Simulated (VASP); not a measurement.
# MnSi: magnetic orders

Aim: compare collinear orders of MnSi. The start is a cell from a database of measured crystal structures.

Calculated with VASP 6.6.1; PBE, spin-polarised, from parallel moments; plane waves and PAW (Mn_pv, Si), in the first sound run; inputs show where later runs differ.

The database entry behind the starting cell differs from later determinations by our own check (0.1 to 0.3 % short, probably kX units), so it need not match the best structure at ambient conditions.

**1. The structure**

The structure is cubic, space group P2_13 (No. 198). Conventional cell: a = 4.548 Å, b = 4.548 Å, c = 4.548 Å, α = 90.00°, β = 90.00°, γ = 90.00°. Mn has 7 Si at 2.30 to 2.53 Å nearest. Nearest to Si lie 7 Mn at 2.30 to 2.53 Å. Farther neighbours are not listed.

Coordinates:

```cif
data_structure
_symmetry_space_group_name_H-M 'P2_13'
_symmetry_Int_Tables_number 198
_cell_length_a 4.5480
_cell_length_b 4.5480
_cell_length_c 4.5480
_cell_angle_alpha 90.000
_cell_angle_beta 90.000
_cell_angle_gamma 90.000
_cell_volume 94.07
loop_
_atom_site_label
_atom_site_type_symbol
_atom_site_symmetry_multiplicity
_atom_site_Wyckoff_symbol
_atom_site_fract_x
_atom_site_fract_y
_atom_site_fract_z
_atom_site_occupancy
Mn1 Mn 4 a 0.13800 0.13800 0.13800 1
Si1 Si 4 a 0.84600 0.84600 0.84600 1
```

**2. Magnetic order, 8 atoms, start order ferro**

Each run starts from other signs of the moments at the same geometry and cutoff; gentle mixing helps it keep them. Any wave vector in a name is a fraction of the reciprocal vectors of the first cell as typed.

INCAR reads:

```
SYSTEM = MnSi
PREC = Normal
ENCUT = 350
EDIFF = 1E-06
NELM = 150
ISMEAR = -1
SIGMA = 0.15
LREAL = .FALSE.
ALGO = Normal
GGA = PE
NBANDS = 48
ISPIN = 2
MAGMOM = 3.5 3.5 3.5 3.5 0 0 0 0
LASPH = .TRUE.
LMAXMIX = 4
LORBIT = 11
LWAVE = .FALSE.
LCHARG = .TRUE.
KPAR = 4
AMIX = 0.2
BMIX = 1E-04
AMIX_MAG = 0.8
BMIX_MAG = 1E-04
```

POSCAR reads:

```
MnSi
1.0
    4.5480000000      0.0000000000      0.0000000000
    0.0000000000      4.5480000000      0.0000000000
    0.0000000000      0.0000000000      4.5480000000
Mn Si
4 4
Direct
    0.1380000000      0.1380000000      0.1380000000
    0.3620000000      0.8620000000      0.6380000000
    0.6380000000      0.3620000000      0.8620000000
    0.8620000000      0.6380000000      0.3620000000
    0.8460000000      0.8460000000      0.8460000000
    0.6540000000      0.1540000000      0.3460000000
    0.3460000000      0.6540000000      0.1540000000
    0.1540000000      0.3460000000      0.6540000000
```

KPOINTS reads:

```
Automatic mesh
0
Gamma
8 8 8
0 0 0
```

The projector-augmented-wave data sets are Mn_pv and Si (PBE family, release 64).

Run with:

```console
$ mpirun -np 4 vasp_std
```

The program printed:

```text
[banner, memory and clock lines left out]
running    4 mpi-ranks, on    1 nodes
 distrk:  each k-point on    1 cores,    4 groups
 distr:  one band on    1 cores,    1 groups

 POSCAR found type information on POSCAR MnSi
 POSCAR found :  2 types and       8 ions
 LDA part: xc-table for (Slater+PW92), standard interpolation
 POSCAR, INCAR and KPOINTS ok, starting setup
 FFT: planning ... GRIDC
 FFT: planning ... GRID_SOFT
 FFT: planning ... GRID
 WAVECAR not read
 entering main loop
       N       E                     dE             d eps       ncg     rms          rms(c)
DAV:   1     0.663580923369E+03    0.66358E+03   -0.28946E+04  9200   0.129E+03
DAV:   2    -0.176543803854E+02   -0.68124E+03   -0.64522E+03  8664   0.421E+02
DAV:   3    -0.660274373095E+02   -0.48373E+02   -0.46827E+02  9800   0.124E+02
DAV:   4    -0.672535117008E+02   -0.12261E+01   -0.12198E+01 10216   0.195E+01
DAV:   5    -0.672763954185E+02   -0.22884E-01   -0.22876E-01  9808   0.285E+00    0.386E+01
DAV:   6    -0.616965298407E+02    0.55799E+01   -0.34604E+01 10192   0.437E+01    0.112E+01
DAV:   7    -0.616604153178E+02    0.36115E-01   -0.20848E+00  9680   0.977E+00    0.947E+00
DAV:   8    -0.615840538645E+02    0.76361E-01   -0.41912E-01  9816   0.377E+00    0.417E+00
DAV:   9    -0.615915097918E+02   -0.74559E-02   -0.21189E-01  9872   0.240E+00    0.147E+00
DAV:  10    -0.616000847796E+02   -0.85750E-02   -0.38418E-02 10040   0.118E+00    0.850E-01
DAV:  11    -0.616017328607E+02   -0.16481E-02   -0.54157E-03 10200   0.465E-01    0.363E-01
DAV:  12    -0.616025890844E+02   -0.85622E-03   -0.13462E-03  9392   0.272E-01    0.132E-01
DAV:  13    -0.616025153640E+02    0.73720E-04   -0.34221E-04  9640   0.143E-01    0.634E-02
DAV:  14    -0.616024651367E+02    0.50227E-04   -0.17021E-04  9928   0.890E-02    0.180E-02
DAV:  15    -0.616024677459E+02   -0.26092E-05   -0.19447E-05  9632   0.324E-02    0.109E-02
DAV:  16    -0.616024666701E+02    0.10758E-05   -0.86894E-07  5152   0.660E-03    0.706E-03
DAV:  17    -0.616024663814E+02    0.28873E-06   -0.39297E-07  4672   0.376E-03
   1 F= -.61602466E+02 E0= -.61368516E+02  d E =-.467900E+00  mag=     3.7752
```

Run time: 20 s. Hardware: 4 MPI ranks of Intel Xeon 6975P-C (Granite Rapids), shared host; peak memory 1 GiB; 73 s of CPU time.

The logs omit lines about the potential files and the build; timing stands in the text.

OUTCAR, selected parts (step 2):

```text
ion  position               nearest neighbor table
   1  0.138  0.138  0.138-   5 2.30   6 2.40   7 2.40   8 2.40   7 2.53   8 2.53   6 2.53   3 2.79
                             4 2.79   2 2.79   2 2.79   4 2.79   3 2.79
   2  0.362  0.862  0.638-   6 2.30   5 2.40   7 2.40   8 2.40   7 2.53   8 2.53   5 2.53   1 2.79
                             1 2.79   3 2.79   3 2.79   4 2.79   4 2.79
   3  0.638  0.362  0.862-   7 2.30   6 2.40   5 2.40   8 2.40   8 2.53   6 2.53   5 2.53   1 2.79
                             4 2.79   2 2.79   2 2.79   4 2.79   1 2.79
   4  0.862  0.638  0.362-   8 2.30   6 2.40   7 2.40   5 2.40   6 2.53   5 2.53   7 2.53   1 2.79
                             3 2.79   2 2.79   1 2.79   2 2.79   3 2.79
   5  0.846  0.846  0.846-   1 2.30   2 2.40   3 2.40   4 2.40   3 2.53   4 2.53   2 2.53   6 2.81
                             7 2.81   8 2.81   6 2.81   8 2.81   7 2.81
   6  0.654  0.154  0.346-   2 2.30   1 2.40   3 2.40   4 2.40   3 2.53   4 2.53   1 2.53   8 2.81
                             5 2.81   5 2.81   7 2.81   7 2.81   8 2.81
   7  0.346  0.654  0.154-   3 2.30   2 2.40   1 2.40   4 2.40   4 2.53   2 2.53   1 2.53   8 2.81
                             5 2.81   8 2.81   6 2.81   6 2.81   5 2.81
   8  0.154  0.346  0.654-   4 2.30   2 2.40   3 2.40   1 2.40   2 2.53   1 2.53   3 2.53   7 2.81
                             5 2.81   7 2.81   5 2.81   6 2.81   6 2.81

  LATTYP: Found a simple cubic cell.
 ALAT       =     4.5480000000

 Subroutine GETGRP returns: Found 12 space group operations
 (whereof  3 operations were pure point group operations)

The static configuration has the point symmetry C_3 .
 The point group associated with its full space group is T   .

 Found     45 irreducible k-points:

   k-points           NKPTS =     45   k-points in BZ     NKDIM =     45   number of bands    NBANDS=     48

   dimension x,y,z NGX =    24 NGY =   24 NGZ =   24
   dimension x,y,z NGXF=    48 NGYF=   48 NGZF=   48

   ENCUT  =  350.0 eV  25.72 Ry    5.07 a.u.   6.94  6.94  6.94*2*pi/ulx,y,z

   NELECT =      68.0000    total number of electrons

 k-points in reciprocal lattice and weights: Automatic mesh
   0.00000000  0.00000000  0.00000000       0.002
   0.12500000  0.00000000  0.00000000       0.012
   0.25000000  0.00000000  0.00000000       0.012
   0.37500000  0.00000000  0.00000000       0.012
   0.50000000  0.00000000  0.00000000       0.006
   0.12500000  0.12500000  0.00000000       0.023
   0.25000000  0.12500000  0.00000000       0.023
  -0.12500000  0.25000000  0.00000000       0.023
   0.37500000  0.12500000  0.00000000       0.023
[...]
0.50000000  0.50000000  0.37500000       0.012
   0.50000000  0.50000000  0.50000000       0.002

 average (electrostatic) potential at core
       1 -63.6559       2 -63.6559       3 -63.6559       4 -63.6559       5 -78.4568
       6 -78.4568       7 -78.4568       8 -78.4568

 E-fermi :  10.8934

 spin component 1
 k-point     1 :       0.0000    0.0000    0.0000
  band No.  band energies     occupation
    ...
     32      10.5238      0.92158
     33      10.5238      0.92158
     34      10.5238      0.92158
     35      10.5968      0.87838
     36      10.5968      0.87837
     37      11.6107      0.00831
     38      11.6107      0.00831
     39      11.6107      0.00831
     40      13.7494      0.00000
     41      13.7494      0.00000
    ...

 k-point     2 :       0.1250    0.0000    0.0000
  band No.  band energies     occupation
    ...
     32      10.3698      0.97042
     33      10.3762      0.96917
     34      10.5692      0.89670
     35      10.6007      0.87559
     36      10.7462      0.72742
     37      11.4133      0.03029
     38      11.5708      0.01082
     39      11.8923      0.00128
     40      13.3480      0.00000
     41      13.5735      0.00000
    ...

 k-point     3 :       0.2500    0.0000    0.0000
  band No.  band energies     occupation
    ...
     32      10.0763      0.99571
     33      10.2878      0.98265
     34      10.4836      0.93887
     35      10.6188      0.86183
     36      10.8688      0.54081
     37      11.2417      0.08929
     38      11.4559      0.02297
     39      12.3327      0.00007
     40      13.0640      0.00000
     41      13.2762      0.00000
    ...

 k-point     4 :       0.3750    0.0000    0.0000
  band No.  band energies     occupation
    ...
     32       9.8305      0.99916
     33      10.2620      0.98536
     34      10.3825      0.96788
     35      10.6761      0.80974
     36      10.8481      0.57489
     37      11.1294      0.17169
     38      11.2912      0.06585
     39      12.5113      0.00002
     40      12.9241      0.00000
     41      12.9532      0.00000
    ...

 k-point     5 :       0.5000    0.0000    0.0000
  band No.  band energies     occupation
    ...
     32       9.6182      0.99980
     33      10.2997      0.98125
     34      10.2997      0.98125
     35      10.7716      0.69249
     36      10.7716      0.69249
     37      11.1467      0.15596
     38      11.1467      0.15596
     39      12.6507      0.00001
     40      12.6507      0.00001
     41      12.9791      0.00000
    ...

 k-point     6 :       0.1250    0.1250    0.0000
  band No.  band energies     occupation
    ...
     32      10.2841      0.98307
     33      10.3655      0.97124
     34      10.5113      0.92741
     35      10.5820      0.88854
     36      10.7886      0.66788
     37      11.3264      0.05281
     38      11.6106      0.00831
     39      11.9586      0.00082
     40      13.2143      0.00000
     41      13.3789      0.00000
    ...

  Total       -2.7087575     -2.7087575     -2.7087575      0.0000000      0.0000000      0.0000000
  in kB      -46.1338128    -46.1338128    -46.1338128      0.0000000      0.0000000      0.0000000
  external PRESSURE =     -46.1338128 kB  Pullay stress =       0.0000000 kB

  energy-cutoff  :      350.00
  volume of cell :       94.07
      direct lattice vectors                 reciprocal lattice vectors
     4.548000000  0.000000000  0.000000000     0.219876869  0.000000000  0.000000000
     0.000000000  4.548000000  0.000000000     0.000000000  0.219876869  0.000000000
     0.000000000  0.000000000  4.548000000     0.000000000  0.000000000  0.219876869

 POSITION                                       TOTAL-FORCE (eV/Angst)
 -----------------------------------------------------------------------------------
      0.62762      0.62762      0.62762        -0.109099     -0.109099     -0.109099
      1.64638      3.92038      2.90162         0.109099      0.109099     -0.109099
      2.90162      1.64638      3.92038        -0.109099      0.109099      0.109099
      3.92038      2.90162      1.64638         0.109099     -0.109099      0.109099
      3.84761      3.84761      3.84761        -0.060742     -0.060742     -0.060742
      2.97439      0.70039      1.57361         0.060742      0.060742     -0.060742
      1.57361      2.97439      0.70039        -0.060742      0.060742      0.060742
      0.70039      1.57361      2.97439         0.060742     -0.060742      0.060742
 -----------------------------------------------------------------------------------
    total drift:                               -0.000005     -0.000009      0.000000

  FREE ENERGIE OF THE ION-ELECTRON SYSTEM (eV)
  ---------------------------------------------------
  free  energy   TOTEN  =       -61.6024663814 eV

  energy  without entropy=      -61.1345663742  energy(sigma->0) =      -61.36851638

 total charge
# of ion       s       p       d       tot
------------------------------------------
    1        0.327   6.372   5.267  11.966
    2        0.327   6.372   5.267  11.966
    3        0.327   6.372   5.267  11.966
    4        0.327   6.372   5.267  11.966
    5        0.742   0.893   0.000   1.635
    6        0.742   0.893   0.000   1.635
    7        0.742   0.893   0.000   1.635
    8        0.742   0.893   0.000   1.635
--------------------------------------------------
tot          4.276  29.060  21.068  54.404

 magnetization (x)
# of ion       s       p       d       tot
------------------------------------------
    1        0.001   0.005   1.002   1.008
    2        0.001   0.005   1.002   1.008
    3        0.001   0.005   1.002   1.008
    4        0.001   0.005   1.002   1.008
    5       -0.013  -0.036   0.000  -0.049
    6       -0.013  -0.036   0.000  -0.049
    7       -0.013  -0.036   0.000  -0.049
    8       -0.013  -0.036   0.000  -0.049
--------------------------------------------------
tot         -0.049  -0.123   4.010   3.837

[... 6 further parts left out ...]
```

The magnetic state follows from one typed start and may not be the lowest.

This step gave:

* electronic cycles: 17
* electrons: 68
* free energy (TOTEN): -61.6025 eV
* energy at zero smearing: -61.3685 eV
* Fermi energy: 10.89 eV
* moment of the cell, from the last line of the log: 3.775 μB
* metallic: yes

Spin moment in the PAW sphere by atom:

```
atom  spin moment in the PAW sphere (μB)
 Mn1                                1.01
 Mn2                                1.01
 Mn3                                1.01
 Mn4                                1.01
 Si5                               -0.05
 Si6                               -0.05
 Si7                               -0.05
 Si8                               -0.05
```

Force by atom:

```
atom  x (eV/Å)  y (eV/Å)  z (eV/Å)   size
 Mn1    -0.109    -0.109    -0.109  0.189
 Mn2     0.109     0.109    -0.109  0.189
 Mn3    -0.109     0.109     0.109  0.189
 Mn4     0.109    -0.109     0.109  0.189
 Si5    -0.061    -0.061    -0.061  0.105
 Si6     0.061     0.061    -0.061  0.105
 Si7    -0.061     0.061     0.061  0.105
 Si8     0.061    -0.061     0.061  0.105
```

Spin density in the ac plane at fractional y = 0.138, with atoms of Mn and Si within 0.2 Å of it.

Ten even steps from '_' (0.0 e/Å³) to '@' (1.4 e/Å³), each cell a mean:
```
____________________________
____________________________
____________________________
____________________________
____________________________
____________________________
____________________________
____________________________
____________________________
__....______________________
..==++..____________________
--%%@@++..__________________
::++%%==..__________________
__..--..____________________
```
Columns run along a (4.5 Å), rows up along c (4.5 Å). Atoms in or near the plane, at fractional coordinates: Mn at (0.14, 0.14), Si at (0.65, 0.35).

Valence density in the ac plane at fractional y = 0.138, with atoms of Mn and Si within 0.2 Å of it. It is the smooth field of the valence electrons, not physical close to the nuclei.

Ten steps, logarithmic in the rise over the least value, from '_' (0 e/Å³) to '@' (15 e/Å³), each cell a mean:
```
--------::::::::::::::::::::
::::::::::::::::::--::::::::
::::::::::::::::::::::::::::
::::::::::::::::::::::::::::
::::::--::::::::::::::::::::
::::::--::::::::::::::::::::
::::::::::::::----::::::::::
::::::::::::::--::::::::::::
::::::::::::::::..__..::::::
--++++==--::::::..__::----::
**%%%%##==::::::::::::------
##@@@@%%++::::::::::::::::--
##@@@@%%++::::::::::::::::--
==####**--::::::::::::::::::
```
Columns run along a (4.5 Å), rows up along c (4.5 Å). Atoms in or near the plane, at fractional coordinates: Mn at (0.14, 0.14), Si at (0.65, 0.35).

The largest moment at the end is 1.01 μB, and the moments of the cell sum to 3.78 μB.

(Continued in part 2 of 4.)

[Lines on the potential files, build, host, timing and source positions are cut from VASP's logs without a mark.]

[Logs are printed without paths, hosts, clocks, repeated set-up lines and the standing remarks that a program may print on its own settings, such as how far it seeks lower states.]

[Hosts, paths, dates, database ids (printed as entryN), source tags and the programs' standing remarks are cut or masked in the printed files.]

[Runs that stopped without an error message from VASP are left out.]

[In band tables of VASP the shares of atoms and orbitals are scaled to a sum of 1 inside the atoms' spheres.]
